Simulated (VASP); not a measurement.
# AcN (Pm-3m) in VASP: notebook, part 2 of 2

VASP 6.6.1. Earlier steps stand in the parts before.

### 4 Single point, PBE

This run uses another cell than the first one, of 18.67 Å³/atom.

INCAR

```
SYSTEM = AcN
  ALGO = Normal
  EDIFF = 1E-6
  ENCUT = 600
  GGA = PE
  GGA_COMPAT = .False.
  ISIF = 2
  ISMEAR = 0
  LASPH = .True.
  LCHARG = .False.
  LMAXMIX = 6
  LREAL = .False.
  LWAVE = .False.
  NBANDS = 15
  NELM = 200
  PREC = Accurate
  SIGMA = 0.05
```

KPOINTS

```
k-points
0
Gamma
  6 6 6
  0 0 0
```

POSCAR

```
AcN
1.0
    3.3426835199      0.0000000000      0.0000000000
    0.0000000000      3.3426835199      0.0000000000
    0.0000000000      0.0000000000      3.3426835199
Ac N
1 1
Direct
    0.0000000000      0.0000000000      0.0000000000
    0.5000000000      0.5000000000      0.5000000000
```

Potentials or basis: VASP PAW PBE potentials, release 64 (Ac, N).

On the command line:

```sh
> cat potpaw_PBE.64/Ac/POTCAR potpaw_PBE.64/N/POTCAR > POTCAR
> mpirun -np 1 vasp_std > vasp.out
```

OUTCAR:

```text
SYSTEM = AcN
   EDIFF = 1E-6
   ENCUT = 600
   GGA = PE
   ISIF = 2
   ISMEAR = 0
   LASPH = .True.
   LREAL = .False.
   NELM = 200
   PREC = Accurate

 ion  position               nearest neighbor table
   1  0.000  0.000  0.000-
   2  0.500  0.500  0.500-

  LATTYP: Found a simple cubic cell.
 ALAT       =     3.3426835199

  Lattice vectors:

 A1 = (   3.3426835199,   0.0000000000,   0.0000000000)
 A2 = (   0.0000000000,   3.3426835199,   0.0000000000)
 A3 = (   0.0000000000,   0.0000000000,   3.3426835199)

Analysis of symmetry for initial positions (statically):
=====================================================================
 Subroutine PRICEL returns:
 Original cell was already a primitive cell.

 Routine SETGRP: Setting up the symmetry group for a
 simple cubic supercell.

 Subroutine GETGRP returns: Found 48 space group operations
 (whereof 48 operations were pure point group operations)
 out of a pool of 48 trial point group operations.

The static configuration has the point symmetry O_h .

Analysis of symmetry for dynamics (positions and initial velocities):
=====================================================================
 Subroutine PRICEL returns:
 Original cell was already a primitive cell.

 Routine SETGRP: Setting up the symmetry group for a
 simple cubic supercell.

 Subroutine GETGRP returns: Found 48 space group operations
 (whereof 48 operations were pure point group operations)
 out of a pool of 48 trial point group operations.

The dynamic configuration has the point symmetry O_h .

 Subroutine INISYM returns: Found 48 space group operations
 (whereof 48 operations are pure point group operations),
 and found     1 'primitive' translations

----------------------------------------------------------------------------------------

                                     Primitive cell

  volume of cell :      37.3496

  direct lattice vectors                    reciprocal lattice vectors
     3.342683520  0.000000000  0.000000000     0.299160837  0.000000000  0.000000000
     0.000000000  3.342683520  0.000000000     0.000000000  0.299160837  0.000000000
     0.000000000  0.000000000  3.342683520     0.000000000  0.000000000  0.299160837

  length of vectors
     3.342683520  3.342683520  3.342683520     0.299160837  0.299160837  0.299160837

  position of ions in fractional coordinates (direct lattice)
     0.000000000  0.000000000  0.000000000
     0.500000000  0.500000000  0.500000000

  ion indices of the primitive-cell ions
   primitive index   ion index
                 1           1
                 2           2

----------------------------------------------------------------------------------------

 KPOINTS: k-points

Automatic generation of k-mesh.
 Grid dimensions read from file:
 generate k-points for:    6    6    6

 Generating k-lattice:

  Cartesian coordinates                     Fractional coordinates (reciprocal lattice)
     0.049860140  0.000000000  0.000000000     0.166666667  0.000000000  0.000000000
     0.000000000  0.049860140  0.000000000     0.000000000  0.166666667  0.000000000
     0.000000000  0.000000000  0.049860140     0.000000000  0.000000000  0.166666667

  Length of vectors
     0.049860140  0.049860140  0.049860140

  Shift w.r.t. Gamma in fractional coordinates (k-lattice)
     0.000000000  0.000000000  0.000000000

 Subroutine IBZKPT returns following result:
 ===========================================

 Found     20 irreducible k-points:

 Following reciprocal coordinates:
            Coordinates               Weight
  0.000000  0.000000  0.000000      1.000000
  0.166667  0.000000  0.000000      6.000000
  0.333333  0.000000  0.000000      6.000000
  0.500000  0.000000  0.000000      3.000000
  0.166667  0.166667  0.000000     12.000000
  0.333333  0.166667  0.000000     24.000000
[... 12 lines left out ...]
  0.500000  0.500000  0.333333      6.000000
  0.500000  0.500000  0.500000      1.000000
   k-points           NKPTS =     20   k-points in BZ     NKDIM =     20   number of bands    NBANDS=     15
   number of dos      NEDOS =    301   number of ions     NIONS =      2
   total plane-waves  NPLWV =  21952
   dimension x,y,z NGX =    28 NGY =   28 NGZ =   28
   dimension x,y,z NGXF=    56 NGYF=   56 NGZF=   56
   ions per type =               1   1
   NGX,Y,Z   is equivalent  to a cutoff of  13.93, 13.93, 13.93 a.u.
   NGXF,Y,Z  is equivalent  to a cutoff of  27.85, 27.85, 27.85 a.u.
 SYSTEM =  AcN
   PREC   = accura    normal or accurate (medium, high low for compatibility)
   ISTART =      0    job   : 0-new  1-cont  2-samecut
   ICHARG =      2    charge: 1-file 2-atom 10-const
   ISPIN  =      1    spin polarized calculation?
   LNONCOLLINEAR =      F non collinear calculations
   LSORBIT =      F    spin-orbit coupling
   LASPH  =      T    aspherical Exc in radial PAW
   ENCUT  =  600.0 eV  44.10 Ry    6.64 a.u.   6.68  6.68  6.68*2*pi/ulx,y,z
   NELM   =    200;   NELMIN=  2; NELMDL= -5     # of ELM steps
   EDIFF  = 0.1E-05   stopping-criterion for ELM
   LREAL  =      F    real-space projection
   EDIFFG = 0.1E-04   stopping-criterion for IOM
   NSW    =      0    number of steps for IOM
   IBRION =     -1    ionic relax: 0-MD 1-quasi-New 2-CG
   NFREE  =      0    steps in history (QN), initial steepest desc. (CG)
   ISIF   =      2    stress and relaxation
   ISYM   =      2    0-nonsym 1-usesym 2-fastsym
   POTIM  = 0.5000    time-step for ionic-motion
   TEBEG  =    0.0;   TEEND  =   0.0 temperature during run
   PSTRESS=    0.0 pullay stress
   NELECT =      16.0000    total number of electrons
   NUPDOWN=      -1.0000    fix difference up-down
   EMIN   =  10.00;   EMAX   =-10.00  energy-range for DOS
   EFERMI =   0.00;   METHOD = LEGACY
   ISMEAR =     0;   SIGMA  =   0.05  broadening in eV -4-tet -1-fermi 0-gaus
   EFERMI_NEDOS =   21; number of points for ismear=-14 and -15
   IALGO  =     38    algorithm
   IMIX   =      4    mixing-type and parameters
     AMIX     =   0.40;   BMIX     =  1.00
     AMIX_MAG =   1.60;   BMIX_MAG =  1.00
  volume/ion in A,a.u.               =      18.67       126.02
  Fermi-wavevector in a.u.,A,eV,Ry     =   1.234107  2.332125 20.721954  1.523021
  Thomas-Fermi vector in A             =   2.368811
   LORBIT       =      0    0 simple, 1 ext, 2 COOP (PROOUT), +10 PAW based schemes
   GGA     = PE    functional components
   LHFCALC =     F    Hartree Fock is set to
   AEXX    =    0.0000 exact exchange contribution
   IVDW    =     0    specifies the selected vdW correction
   LEPSILON=     F    determine dielectric tensor
   LRPA    =     F    only Hartree local field effects (RPA)
 non-spin polarized calculation
 Gauss-broadening in eV      SIGMA  =   0.05
  energy-cutoff  :      600.00
  volume of cell :       37.35
 maximum number of plane-waves:      1262
 NGX is ok and might be reduce to    28
   NGX = 13   NGY = 13   NGZ = 13

 number of electron      15.9999998 magnetization

 Free energy of the ion-electron system (eV)
  ---------------------------------------------------
  ext. energy  EPLUGINS =         0.00000000
  ---------------------------------------------------
  free energy    TOTEN  =       -13.33612071 eV

  energy without entropy =      -13.33414380  energy(sigma->0) =      -13.33513225

 E-fermi :   7.8968     XC(G=0): -11.3429

 val. band max:        7.8762269668   @ k =   0.1667   0.0000   0.0000
 cond. band min:       8.1241339730   @ k =   0.0000   0.0000   0.0000
 fundamental gap:      0.2479070062
 Fermi energy:         7.8967761718

 k-point     1 :       0.0000    0.0000    0.0000
  band No.  band energies     occupation
      1     -26.8369      2.00000
      2      -5.4063      2.00000
      3      -5.4063      2.00000
      4      -5.4063      2.00000
      5      -4.3589      2.00000
      6       7.6694      2.00000
      7       7.6694      2.00000
      8       8.1241      0.00000
      9       8.1241      0.00000
     10       8.1241      0.00000
     11      11.3148      0.00000
     12      13.5848      0.00000
     13      13.5848      0.00000
     14      13.5848      0.00000
[... 329 lines left out ...]
      2      -7.2230      2.00000
      3      -7.2230      2.00000
      4      -7.2230      2.00000
      5      -3.3915      2.00000
      6       4.1737      2.00000
      7       4.1737      2.00000
      8       4.1737      2.00000
      9      14.0150      0.00000
     10      14.0150      0.00000
     11      14.0150      0.00000
     12      14.7030      0.00000
     13      15.4060      0.00000
     14      15.4060      0.00000
     15      15.4060      0.00000

------------------------ aborting loop because EDIFF is reached ----------------------------------------

  FORCE on cell =-STRESS in cart. coord.  units (eV):
  Direction    XX          YY          ZZ          XY          YZ          ZX
  --------------------------------------------------------------------------------------
  -------------------------------------------------------------------------------------
  Total       -0.9116966     -0.9116966     -0.9116966      0.0000000      0.0000000     -0.0000000
  in kB      -39.1088600    -39.1088600    -39.1088600      0.0000000      0.0000000     -0.0000000
  external PRESSURE =     -39.1088600 kB  Pullay stress =       0.0000000 kB

 VOLUME and BASIS-vectors are now :
 -----------------------------------------------------------------------------
  energy-cutoff  :      600.00
  volume of cell :       37.35
      direct lattice vectors                 reciprocal lattice vectors
     3.342683520  0.000000000  0.000000000     0.299160837  0.000000000  0.000000000
     0.000000000  3.342683520  0.000000000     0.000000000  0.299160837  0.000000000
     0.000000000  0.000000000  3.342683520     0.000000000  0.000000000  0.299160837

 POSITION                                       TOTAL-FORCE (eV/Angst)
 -----------------------------------------------------------------------------------
      0.00000      0.00000      0.00000         0.000000      0.000000      0.000000
      1.67134      1.67134      1.67134         0.000000      0.000000      0.000000
 -----------------------------------------------------------------------------------
    total drift:                                0.000000      0.000000      0.000000

  FREE ENERGIE OF THE ION-ELECTRON SYSTEM (eV)
  ---------------------------------------------------
  free  energy   TOTEN  =       -13.3361207059 eV

  energy  without entropy=      -13.3341437968  energy(sigma->0) =      -13.33513225
```

Wall time 34 s (1 thread of Intel Xeon 8259CL, shared host); peak memory 0.17 GiB.

Results:

```yaml
Free_energy: -13.3361 eV
Pressure: -3.9 GPa
Band_gap_on_the_k_mesh: zero (bands 8 and 9 overlap by 0.25 eV)
```

Levels at points of the mesh, in eV from the Fermi level:
```tsv
k point	band 6	band 7	band 8	band 9	band 10	band 11
(0.00, 0.00, 0.00)	-0.23	-0.23	0.23	0.23	0.23	3.42
(0.50, 0.00, 0.00)	-3.50	-0.83	-0.83	0.88	3.69	5.10
(0.50, 0.50, 0.00)	-0.81	-0.81	-0.18	1.36	2.67	5.16
(0.50, 0.50, 0.50)	-3.72	-3.72	-3.72	6.12	6.12	6.12
```

Caveat: the cell stands under tension; spin-orbit coupling is left out, which moves the levels of the heavy elements.

### 5 Overview

| cell | gap on the mesh (eV) | pressure (GPa) |
| --- | --- | --- |
| a = 3.314 Å, 2 atoms | none | -1.4 |
| a = 3.299 Å, 2 atoms | none | -0.1 |
| a = 3.343 Å, 2 atoms | none | -3.9 |

Alike in all rows: task single point; level PBE; potentials or basis VASP PAW PBE potentials, release 64 (Ac, N); no spin polarisation; k mesh 6 × 6 × 6; cutoff (eV) 600; smearing gaussian 0.05 eV.

Caveats: spin-orbit coupling is left out, which moves the levels of the heavy elements; the cell stands under tension (at least some runs).

Total energies depend on the potentials used, so only differences within one code and one set of settings carry meaning.
